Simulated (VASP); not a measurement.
VASP runs on InN (space group F-43m) share one base input (revPBE GGA, plane waves, VASP's PBE PAW potentials (set 64)) and change the settings named in each case.

### INCAR
```
SYSTEM=InN
PREC=Accurate; ENCUT=400; LREAL=.False.
LASPH=.True.
EDIFF=1E-6; NELM=100; ALGO=Normal
LMAXMIX=4
ISMEAR=-1; SIGMA=0.136
GGA=RE
ISIF=2
LWAVE=.False.; LCHARG=.False.
```

**KPOINTS**
```
Automatic mesh
0
Gamma
15 15 15
0.5 0.5 0.5
```

### POSCAR
```
InN
1
    0.0000000000     2.4879290000     2.4879290000
    2.4879290000     0.0000000000     2.4879290000
    2.4879290000     2.4879290000     0.0000000000
In N
1 1
Direct
  0.0000000000   0.0000000000   0.0000000000
  0.2500000000   0.2500000000   0.2500000000
```

POTCAR, in this order: In_d N (PBE.64 set). Program: vasp_std.

```json
[
 {"change": "base run", "E(σ→0) (eV/atom)": "-4.9813", "pressure (GPa)": "6.15", "−TS (eV)": "-0.0024"},
 {"change": "EDIFF = 1E-09, ENCUT = 560, KPOINTS 21×21×21 Γ-centred mesh shifted by (0.5, 0.5, 0.5)", "E(σ→0) (eV/atom)": "-4.9803", "pressure (GPa)": "8.50", "−TS (eV)": "-0.0024"},
 {"change": "ENCUT = 320, KPOINTS 2×2×2 Γ-centred mesh shifted by (0.5, 0.5, 0.5)", "E(σ→0) (eV/atom)": "-4.9363", "pressure (GPa)": "-2.36", "−TS (eV)": "-0.0001"},
 {"change": "ENCUT = 200, KPOINTS 4×4×4 Γ-centred mesh shifted by (0.5, 0.5, 0.5)", "E(σ→0) (eV/atom)": "-5.0547", "pressure (GPa)": "-56.88", "−TS (eV)": "-0.0039"},
 {"change": "SIGMA = 0.2, KPOINTS 4×4×4 Γ-centred mesh shifted by (0.5, 0.5, 0.5)", "E(σ→0) (eV/atom)": "-4.9801", "pressure (GPa)": "6.18", "−TS (eV)": "-0.0081"},
 {"change": "EDIFF = 1E-03, ENCUT = 240, ISMEAR = 1, KPOINTS 3×3×3 Γ-centred mesh shifted by (0.5, 0.5, 0.5)", "E(σ→0) (eV/atom)": "-5.0605", "pressure (GPa)": "-20.55", "−TS (eV)": "0.0012"},
 {"change": "ENCUT = 240, KPOINTS 6×6×6 Γ-centred mesh shifted by (0.5, 0.5, 0.5)", "E(σ→0) (eV/atom)": "-5.0598", "pressure (GPa)": "-21.45", "−TS (eV)": "-0.0030"}
]
```
 Energies of different potentials or functionals have different zeros.  Unless said otherwise, spin-orbit coupling is left out, though it shifts the bands of the heavy elements here. At 400 eV the pressure can carry a Pulay error.

Left out are runs that ran out of time, are held back, or changed the cell or the kind of run, fixed moments of cells without a moment, rows past the twelfth, gaps on odd meshes, pressures of charged cells and columns that move by less than the noise.

The structure comes from a computed database's InN entry; how it stands against other phases isn't given here. The cell was not relaxed at this level, its lattice was scaled by up to 2.5 %.
